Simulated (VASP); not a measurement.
Level of theory: RPBE GGA, VASP's PBE PAW potentials (set 64) (plane waves; VASP).

VASP input:

POSCAR:
```
HgTe
1
    0.0000000000     3.3793285800     3.3793285800
    3.3793285800     0.0000000000     3.3793285800
    3.3793285800     3.3793285800     0.0000000000
Hg Te
1 1
Direct
  0.0000000000   0.0000000000   0.0000000000
  0.2500000000   0.2500000000   0.2500000000
```

**KPOINTS**
```
k-points along high-symmetry lines
15
Line-mode
Reciprocal
  0.000000   0.000000   0.000000 ! GAMMA
 -0.500000  -0.500000   0.000000 ! X

 -0.500000  -0.500000   0.000000 ! X
 -0.375000  -0.375000   0.250000 ! U

 -0.375000   0.000000   0.375000 ! K
  0.000000   0.000000   0.000000 ! GAMMA

  0.000000   0.000000   0.000000 ! GAMMA
 -0.000000  -0.000000   0.500000 ! L

 -0.000000  -0.000000   0.500000 ! L
 -0.500000  -0.250000   0.250000 ! W

 -0.500000  -0.250000   0.250000 ! W
 -0.500000  -0.500000   0.000000 ! X
```

INCAR:
```
LASPH  =  .TRUE.   # aspherical one-centre terms
ENCUT  =  520
SIGMA  =  0.05
ICHARG  =  11   # fixed density
NELM  =  100   # most electronic steps
LORBIT  =  11   # lm-projected
LREAL  =  .FALSE.
SYSTEM  =  HgTe
GGA  =  RP
EDIFF  =  1E-7
LMAXMIX  =  6
ISMEAR  =  0   # Gaussian
PREC  =  Accurate
LCHARG  =  .FALSE.
ALGO  =  Normal
LWAVE  =  .FALSE.
```

POTCAR, in this order: Hg Te (PBE.64 set). Program: vasp_std. Read from the step before: CHGCAR.

Output

OSZICAR:
```
       N       E                     dE             d eps       ncg     rms          rms(c)
DAV:   1     0.107145550476E+03    0.10715E+03   -0.80195E+03  2340   0.117E+03
DAV:   2     0.222061659996E+01   -0.10492E+03   -0.99981E+02  2610   0.263E+02
DAV:   3    -0.215151731474E+01   -0.43721E+01   -0.43359E+01  2845   0.550E+01
DAV:   4    -0.219822891714E+01   -0.46712E-01   -0.46633E-01  3314   0.521E+00
DAV:   5    -0.219842907004E+01   -0.20015E-03   -0.20015E-03  2801   0.306E-01
DAV:   6    -0.219843457999E+01   -0.55099E-05   -0.55100E-05  3380   0.358E-02
DAV:   7    -0.219843461092E+01   -0.30933E-07   -0.30898E-07  2779   0.237E-03
   1 F= -.21984346E+01 E0= -.21967507E+01  d E =-.336784E-02
```

OUTCAR:
```
 val. band max:        1.9059351392   @ k =   0.0000   0.0000   0.0000

 cond. band min:       1.9938390936   @ k =   0.0000   0.0000   0.0357



 k-point     1 :       0.0000    0.0000    0.0000
  band No.  band energies     occupation
      1      -9.1814      2.00000
      2      -4.7669      2.00000
      3      -4.7669      2.00000
      4      -4.7669      2.00000
      5      -4.3883      2.00000
      6      -4.3883      2.00000
      7       0.9753      2.00000
      8       1.9059      1.50065
      9       1.9059      1.50065
     10       1.9059      1.50065
     11       6.4038      0.00000
     12       6.4038      0.00000
     13       6.4038      0.00000

 k-point     2 :      -0.0357   -0.0357    0.0000
  band No.  band energies     occupation
      1      -9.1751      2.00000
      2      -4.7652      2.00000
      3      -4.7643      2.00000
      4      -4.7643      2.00000
      5      -4.3892      2.00000
      6      -4.3878      2.00000
      7       0.8320      2.00000
      8       1.8754      1.87606
      9       1.8754      1.87606
     10       2.0478      0.00084
     11       6.3381      0.00000
     12       6.4469      0.00000
     13       6.4469      0.00000

 k-point     3 :      -0.0714   -0.0714    0.0000
  band No.  band energies     occupation
      1      -9.1561      2.00000
      2      -4.7602      2.00000
      3      -4.7566      2.00000
      4      -4.7566      2.00000
      5      -4.3917      2.00000
      6      -4.3862      2.00000
      7       0.5306      2.00000
      8       1.7881      1.99994
      9       1.7881      1.99994
     10       2.3433      0.00000
     11       6.1729      0.00000
     12       6.5721      0.00000
     13       6.5721      0.00000

 k-point     4 :      -0.1071   -0.1071    0.0000
  band No.  band energies     occupation
      1      -9.1252      2.00000
      2      -4.7512      2.00000
      3      -4.7441      2.00000
      4      -4.7441      2.00000
...
```

The density is held fixed in this step, so its total energy and stress have no physical meaning. Unless said otherwise, spin-orbit coupling is left out, though it shifts the bands of the heavy elements here.

The compound is HgTe in the zinc blende structure. It has no gap here: the valence and conduction bands touch at Γ, in the three partly filled levels at 1.9059 eV. The printed conduction band minimum leaves out that point, so its distance from the valence band maximum is not a gap. It was relaxed first, which changed the volume by +15 %.
